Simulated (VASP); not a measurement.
These are PBEsol GGA, VASP's PBE PAW potentials (set 64) (plane waves; VASP 6.6.1) values and carry that method's errors.

VASP input:

INCAR:
```
# general
SYSTEM =CoO
PREC   =Accurate
ENCUT  =400   # plane-wave cut-off (eV)
LREAL  =.FALSE.
LASPH  =.TRUE.   # aspherical one-centre terms

# electronic loop
EDIFF  =1E-6
NELM   =100   # most electronic steps
ALGO   =Normal
LMAXMIX=4   # l cut-off of mixed one-centre charges

# smearing
ISMEAR =-1   # Fermi-Dirac
SIGMA  =0.05   # width (eV)

# functional
GGA    =PS

# spin
ISPIN  =2
MAGMOM =3.0 -3.0 2*0.0

# ions
ISIF   =2   # forces and stress, cell fixed

# output
LWAVE  =.FALSE.
LCHARG =.FALSE.
LORBIT =11
```

### POSCAR
```
CoO
1.0
  4.2600000000   2.1300000000   2.1300000000
  2.1300000000   4.2600000000   2.1300000000
  2.1300000000   2.1300000000   4.2600000000
Co O
2 2
Cart
  0.0000000000   0.0000000000   0.0000000000
  4.2600000000   4.2600000000   4.2600000000
  2.1300000000   2.1300000000   2.1300000000
  6.3900000000   6.3900000000   6.3900000000
```

### KPOINTS
```
kpoints
0
gamma
  6 6 6
0 0 0
```

POTCAR, in this order: Co O (PBE.64 set). Program: vasp_std.

The resulting files:

### OUTCAR
```
 ion  position               nearest neighbor table
   1  0.000  0.000  0.000-   4 2.13   4 2.13   4 2.13   3 2.13   3 2.13   3 2.13   2 3.01   2 3.01
                             2 3.01   2 3.01   2 3.01   2 3.01
   2  0.500  0.500  0.500-   3 2.13   3 2.13   3 2.13   4 2.13   4 2.13   4 2.13   1 3.01   1 3.01
                             1 3.01   1 3.01   1 3.01   1 3.01
   3  0.250  0.250  0.250-   1 2.13   1 2.13   1 2.13   2 2.13   2 2.13   2 2.13
   4  0.750  0.750  0.750-   2 2.13   2 2.13   2 2.13   1 2.13   1 2.13   1 2.13
  LATTYP: Found a trigonal (rhomboedric) cell.
 ALAT       =     5.2174131521
 COS(alpha) =     0.8333333333
 Subroutine PRICEL returns following result:
  LATTYP: Found a face centered cubic cell.
 ALAT       =     4.2600000000
 Subroutine GETGRP returns: Found 12 space group operations
The static configuration has the point symmetry D_3d.
The dynamic configuration has the point symmetry D_3d.
The overall configuration has the point symmetry D_3d.
 Subroutine INISYM returns: Found 12 space group operations
 Subroutine IBZKPT returns following result:
 Found     32 irreducible k-points:

 Following reciprocal coordinates:
            Coordinates               Weight
  0.000000  0.000000  0.000000      1.000000
  0.166667  0.000000  0.000000      6.000000
...
```

OSZICAR:
```
       N       E                     dE             d eps       ncg     rms          rms(c)
DAV:   1     0.225440820886E+03    0.22544E+03   -0.12411E+04  2448   0.158E+03
DAV:   2    -0.256304996482E+01   -0.22800E+03   -0.21602E+03  2483   0.369E+02
DAV:   3    -0.318315001886E+02   -0.29268E+02   -0.27795E+02  2895   0.147E+02
DAV:   4    -0.331689426678E+02   -0.13374E+01   -0.13027E+01  3008   0.327E+01
DAV:   5    -0.332170993811E+02   -0.48157E-01   -0.48057E-01  3166   0.549E+00    0.202E+01
DAV:   6    -0.309321057281E+02    0.22850E+01   -0.61765E+01  3573   0.117E+02    0.270E+01
DAV:   7    -0.281462501024E+02    0.27859E+01   -0.29278E+01  3441   0.101E+02    0.102E+01
DAV:   8    -0.283300699992E+02   -0.18382E+00   -0.26237E+00  2906   0.162E+01    0.595E+00
DAV:   9    -0.282401999277E+02    0.89870E-01   -0.83802E-01  4017   0.170E+01    0.241E+00
DAV:  10    -0.282409998926E+02   -0.79996E-03   -0.13928E-01  3240   0.653E+00    0.122E+00
DAV:  11    -0.282292144144E+02    0.11785E-01   -0.69077E-02  3748   0.386E+00    0.346E-01
DAV:  12    -0.282324173038E+02   -0.32029E-02   -0.19898E-02  3490   0.122E+00    0.345E-01
DAV:  13    -0.282319560808E+02    0.46122E-03   -0.70088E-04  3706   0.639E-01    0.202E-01
DAV:  14    -0.282317065467E+02    0.24953E-03   -0.71893E-04  3615   0.522E-01    0.916E-02
DAV:  15    -0.282316755173E+02    0.31029E-04   -0.21959E-04  3568   0.317E-01    0.227E-02
DAV:  16    -0.282316803438E+02   -0.48266E-05   -0.58977E-05  3659   0.104E-01    0.165E-02
DAV:  17    -0.282316779487E+02    0.23952E-05   -0.38196E-06  2315   0.471E-02    0.827E-03
DAV:  18    -0.282316775246E+02    0.42411E-06   -0.56669E-06  2600   0.287E-02
   1 F= -.28231678E+02 E0= -.28198771E+02  d E =-.658130E-01  mag=    -0.0000
```

**OUTCAR**
```
------------------------ aborting loop because EDIFF is reached ----------------------------------------
  FORCE on cell =-STRESS in cart. coord.  units (eV):
  Direction    XX          YY          ZZ          XY          YZ          ZX
  --------------------------------------------------------------------------------------
  Total       -4.7682701     -4.7682701     -4.7682701      0.8701555      0.8701555      0.8701555
  in kB     -197.6389913   -197.6389913   -197.6389913     36.0668872     36.0668872     36.0668872
  external PRESSURE =    -197.6389913 kB  Pullay stress =       0.0000000 kB
  volume of cell :       38.65
      direct lattice vectors                 reciprocal lattice vectors
     4.260000000  2.130000000  2.130000000     0.352112676 -0.117370892 -0.117370892
     2.130000000  4.260000000  2.130000000    -0.117370892  0.352112676 -0.117370892
     2.130000000  2.130000000  4.260000000    -0.117370892 -0.117370892  0.352112676
 POSITION                                       TOTAL-FORCE (eV/Angst)
 -----------------------------------------------------------------------------------
      0.00000      0.00000      0.00000        -0.000000      0.000000      0.000000
      4.26000      4.26000      4.26000        -0.000000      0.000000      0.000000
      2.13000      2.13000      2.13000        -0.000000     -0.000000     -0.000000
      6.39000      6.39000      6.39000         0.000000     -0.000000      0.000000
 -----------------------------------------------------------------------------------
    total drift:                                0.000000      0.000000      0.000000
  FREE ENERGIE OF THE ION-ELECTRON SYSTEM (eV)
  ---------------------------------------------------
  free  energy   TOTEN  =       -28.2316775246 eV

  energy  without entropy=      -28.1658645722  energy(sigma->0) =      -28.19877105

 total charge

# of ion       s       p       d       tot
------------------------------------------
    1        0.296   0.357   7.163   7.816
    2        0.296   0.357   7.163   7.816
    3        1.581   3.397   0.000   4.979
    4        1.581   3.397   0.000   4.979
--------------------------------------------------
tot          3.754   7.508  14.326  25.589

 magnetization (x)

# of ion       s       p       d       tot
------------------------------------------
    1       -0.003  -0.005   2.414   2.406
    2        0.003   0.005  -2.414  -2.406
    3        0.000   0.000   0.000   0.000
    4        0.000   0.000   0.000   0.000
--------------------------------------------------
tot          0.000   0.000   0.000   0.000
```
(Selected blocks of OUTCAR.)

At this cut-off the stress carries a Pulay error, which pulls relaxed volumes low.

The structure is a typed CoO crystal. The cell was not relaxed at this level. The k-mesh is coarse (spacing up to 0.41 per Å, 2π included), so the numbers may not be converged in it.
